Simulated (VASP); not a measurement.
All values below come from PBE GGA, VASP's PBE PAW potentials (set 64) (plane waves; VASP).

Input for VASP

KPOINTS:
```
Automatic mesh
0
Gamma
9 9 1
0 0 0
```

### INCAR
```
! general
SYSTEM   =  NbC(100) slab
PREC     =  Normal
ENCUT    =  450   ! plane-wave cut-off (eV)
LREAL    =  .False.   ! projection in real space or not
LASPH    =  .True.

! electronic loop
EDIFF    =  1E-5   ! SCF stop (eV)
NELM     =  100   ! most electronic steps
NELMIN   =  4
ALGO     =  Normal
LMAXMIX  =  4   ! l cut-off of mixed one-centre charges

! smearing
ISMEAR   =  1   ! Methfessel-Paxton
SIGMA    =  0.1   ! width (eV)

! functional
GGA      =  PE

! ions
IBRION   =  2
NSW      =  50
ISIF     =  2   ! forces and stress, cell fixed
EDIFFG   =  -0.03

! output
LWAVE    =  .True.
LCHARG   =  .False.

! other
LDIPOL   =  .True.
IDIPOL   =  3
DIPOL    =  0.5 0.5 0.5
```

File POSCAR:
```
NbC(100) slab
1
    3.1696792334     0.0000000000     0.0000000000
    0.0000000000     3.1696792334    -0.0000000000
   -0.0000000000    -0.0000000000    28.4901060477
Nb C
6 6
Direct
  0.0000000000   0.5000000000   0.3033260000
  0.5000000000   0.0000000000   0.3819960000
  0.0000000000   0.5000000000   0.4606650000
  0.5000000000   0.0000000000   0.5393350000
  0.0000000000   0.5000000000   0.6180040000
  0.5000000000   0.0000000000   0.6966740000
  0.0000000000   0.5000000000   0.3819960000
  0.5000000000   0.0000000000   0.3033260000
  0.0000000000   0.5000000000   0.5393350000
  0.5000000000   0.0000000000   0.4606650000
  0.0000000000   0.5000000000   0.6966740000
  0.5000000000   0.0000000000   0.6180040000
```

POTCAR, in this order: Nb_sv C (PBE.64 set). Program: vasp_std.

### Question
What will the output report for the number of irreducible k-points (NKPTS), largest plane-wave count, number of space-group operations, FFT grid (NGX, NGY, NGZ)?

### Answer

| Property | Result |
|---|---|
| number of irreducible k-points (NKPTS) | 15 |
| largest plane-wave count | 6299 |
| number of space-group operations | 16 |
| FFT grid (NGX, NGY, NGZ) | 16 × 16 × 150 |

The cell is a thin slab with vacuum, built from NbC (rock salt): (100) face.
